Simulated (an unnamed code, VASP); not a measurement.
# Cross-check of Ge (amorphous Ge at 5.20 g/cm^3) between VASP and the unnamed code, part 2 of 2

One calculation is typed for both programs; each brings its own data sets. How far apart do they land? Of the first pair: The structure shown is the start of the unnamed-code relaxation below; VASP solves that cell, so the two are compared at the walk's first step.

VASP 6.6.1 and the unnamed code.

So far. Step 3 (VASP: single point, PBE, start cell, pair 1): The run ends at a pressure of 2.78 GPa, with forces up to 1.2 eV/Å.

### 5. The unnamed code: relaxation, PBE

This run makes the geometry at which the two programs are then compared.

The structure compared here is the end of the unnamed-code relaxation.

This is the run of step 2 again, met here at its other cell.

### 6. VASP: single point, PBE, relaxed atoms in a fixed cell, pair 2

The same cell, functional, mesh and smearing now go to VASP, with its own data sets.

Contents of INCAR:

```
SYSTEM = Ge
PREC = Accurate
ENCUT = 410
EDIFF = 1E-06
NELM = 120
ISMEAR = -1
SIGMA = 0.025
LREAL = Auto
ALGO = Normal
GGA = PE
NBANDS = 584
LORBIT = 11
LWAVE = .FALSE.
LCHARG = .FALSE.
ISIF = 2
LASPH = .TRUE.
GGA_COMPAT = .FALSE.
EFERMI = MIDGAP
NCORE = 2
```

Contents of POSCAR:

```
Ge
1.0
   11.8625000000      0.0000000000      0.0000000000
    0.0000000000     11.8625000000      0.0000000000
    0.0000000000      0.0000000000     11.8625000000
Ge
72
Direct
    0.6959000000      0.5386800000      0.9602200000
    0.0938200000      0.8244000000      0.8064200000
    0.2531400000      0.0752500000      0.1477000000
    0.3720900000      0.8060300000      0.4910700000
    0.9893600000      0.4684700000      0.0541400000
    0.4787700000      0.0861200000      0.6914500000
    0.5060600000      0.8496400000      0.1207900000
    0.3790200000      0.4328800000      0.8847300000
    0.9757200000      0.7920600000      0.1461600000
    0.3332300000      0.5933100000      0.1472800000
    0.7455600000      0.2248000000      0.1052800000
    0.5619300000      0.6748000000      0.8784700000
    0.9657600000      0.2083400000      0.8527800000
    0.9221600000      0.9715100000      0.2562200000
    0.2542700000      0.3454700000      0.7363300000
    0.8887700000      0.6062000000      0.6968400000
    0.3511500000      0.3514800000      0.0699400000
    0.2797700000      0.1462100000      0.4552100000
    0.9711000000      0.0178900000      0.6064100000
    0.8309200000      0.0639700000      0.7630000000
    0.2372000000      0.5400400000      0.6529000000
    0.8917200000      0.5781500000      0.9005000000
    0.7768400000      0.4497000000      0.4222600000
    0.4959200000      0.0736900000      0.9083800000
    0.1794000000      0.4428500000      0.1436600000
    0.5846000000      0.3779600000      0.8883900000
    0.6785000000      0.0688300000      0.6079600000
    0.2627400000      0.5257700000      0.4448300000
    0.2770200000      0.8120100000      0.8975800000
    0.0560100000      0.1267800000      0.1967100000
    0.6337800000      0.4177500000      0.6934700000
    0.3153300000      0.9829300000      0.5819200000
    0.6734600000      0.1908200000      0.9063900000
    0.9450000000      0.2589800000      0.0587900000
    0.1837300000      0.7479400000      0.1776700000
    0.9224600000      0.8917300000      0.4512200000
    0.5616000000      0.3307000000      0.5183700000
    0.6187500000      0.5979000000      0.4526200000
    0.3027300000      0.8862000000      0.0913200000
    0.4019600000      0.1307600000      0.2875500000
    0.5888700000      0.6199600000      0.6741200000
    0.6829100000      0.3725600000      0.2331500000
    0.1495400000      0.0005600000      0.7074900000
    0.2186900000      0.7200700000      0.3785200000
    0.5875500000      0.8784200000      0.9299600000
    0.9601900000      0.5405800000      0.3726600000
    0.7795700000      0.8846600000      0.8532700000
    0.4740300000      0.3247700000      0.2409400000
    0.4547200000      0.4741900000      0.3904600000
    0.3710500000      0.6318100000      0.9427800000
    0.1687700000      0.1682900000      0.8316900000
    0.9371400000      0.7841700000      0.9417300000
    0.7475900000      0.7585600000      0.6867200000
    0.0924400000      0.2153000000      0.3815400000
    0.3966000000      0.6820000000      0.6533000000
    0.5549800000      0.9876700000      0.2671600000
    0.0765400000      0.6723300000      0.6647500000
    0.4347900000      0.8644600000      0.7696300000
    0.1227600000      0.4167800000      0.3413700000
    0.0050900000      0.3369500000      0.6869400000
    0.5167400000      0.6718400000      0.2384800000
    0.7397500000      0.0861800000      0.2640900000
    0.8277800000      0.4264200000      0.6265100000
    0.6875800000      0.5661400000      0.1625300000
    0.7237700000      0.8807700000      0.5204000000
    0.3198300000      0.1625400000      0.9774800000
    0.7400900000      0.2041000000      0.4536400000
    0.3831000000      0.2562800000      0.5975900000
    0.5587800000      0.8188000000      0.3992200000
    0.8930700000      0.6042400000      0.1905400000
    0.0319100000      0.7150900000      0.4684400000
    0.9484700000      0.2066900000      0.5300400000
```

Contents of KPOINTS:

```
Automatic mesh
0
Gamma
1 1 1
0 0 0
```

The projector-augmented-wave data sets are Ge_d (PBE family, release 64).

Started as:

```bash
$ mpirun -np 8 vasp_gam
```

Output:

```text
[... set-up lines as in an earlier step ...]
 entering main loop
       N       E                     dE             d eps       ncg     rms          rms(c)
DAV:   1     0.195962160435E+05    0.19596E+05   -0.35776E+05  1184   0.487E+03
DAV:   2     0.462119108010E+04   -0.14975E+05   -0.14431E+05  1168   0.109E+03
DAV:   3     0.615031059120E+03   -0.40062E+04   -0.38438E+04  1176   0.305E+02
DAV:   4    -0.225715883918E+03   -0.84075E+03   -0.77409E+03  1336   0.132E+02
[...]
DAV:  17    -0.309427458699E+03   -0.16809E-04   -0.15600E-04  1288   0.523E-02    0.453E-03
DAV:  18    -0.309427460929E+03   -0.22295E-05   -0.26792E-05  1128   0.306E-02    0.220E-03
DAV:  19    -0.309427461515E+03   -0.58624E-06   -0.84641E-06  1184   0.164E-02
   1 F= -.30942746E+03 E0= -.30942543E+03  d E =-.407244E-02
```

From OUTCAR (step 6):

```text
 POSITION                                       TOTAL-FORCE (eV/Angst)
 -----------------------------------------------------------------------------------
      8.25511      6.39009     11.39061        -0.000615      0.000618      0.005949
      1.11294      9.77944      9.56616         0.008619     -0.005300      0.011501
      3.00287      0.89265      1.75209         0.004163     -0.007073     -0.015541
      4.41392      9.56153      5.82532        -0.005716      0.001349     -0.006888
     11.73628      5.55723      0.64224        -0.001191     -0.002860      0.017056
      5.67941      1.02160      8.20233        -0.004898      0.007568      0.006025
      6.00314     10.07885      1.43287        -0.007114     -0.006168      0.004609
      4.49612      5.13504     10.49511        -0.003242      0.002878      0.024959
     11.57448      9.39581      1.73382         0.012936      0.006862      0.000413
      3.95294      7.03814      1.74711         0.016849      0.020797      0.018749
      8.84421      2.66669      1.24888         0.006070      0.007796      0.006769
      6.66589      8.00481     10.42085         0.013240     -0.005757      0.027369
     11.45633      2.47143     10.11610         0.008276     -0.007955      0.018404
     10.93912     11.52454      3.03941        -0.006210      0.002765     -0.001426
[...]
-----------------------------------------------------------------------------------
    total drift:                               -0.000513      0.007340     -0.004821

  FREE ENERGIE OF THE ION-ELECTRON SYSTEM (eV)
  ---------------------------------------------------
  free  energy   TOTEN  =      -309.4274615152 eV

  energy  without entropy=     -309.4233890712  energy(sigma->0) =     -309.42542529

[... 1 further part left out ...]
```

The run ends at a pressure of 2.38 GPa, with forces up to 0.044 eV/Å.

### 7. Side by side

The two programs side by side:

| quantity | unnamed code | VASP | difference |
| --- | --- | --- | --- |
| gap on the k mesh (eV) | 0.251 | 0.249 | +0.001 |

The largest component of a force difference here is 8 meV/Å. A gap on the mesh is an upper bound, since the band edges may lie between its points.

### 8. Summary of results

| Item | Value |
| --- | --- |
| r.m.s. force difference (single point, PBE, start cell, pair 1) | 1.0 % of the r.m.s. force |
| difference in gap on the k mesh (single point, PBE, relaxed atoms in a fixed cell, pair 2) | 0.0014 eV |

The r.m.s. force difference is 1.0 % of the r.m.s. force (single point, PBE, start cell, pair 1), within the 3 % picked in this series as the mark of a large difference. How closely two codes agree says nothing of how well the functional describes the real material.

[Lines on the potential files, build, host, timing and source positions are cut from VASP's logs without a mark.]

[Logs are printed without paths, hosts, clocks, repeated set-up lines and the standing remarks that a program may print on its own settings, such as how far it seeks lower states.]

[Hosts, paths, dates, database ids (printed as entryN), source tags and the programs' standing remarks are cut or masked in the printed files.]

[VASP runs that did not converge can be left out without a line of their own.]
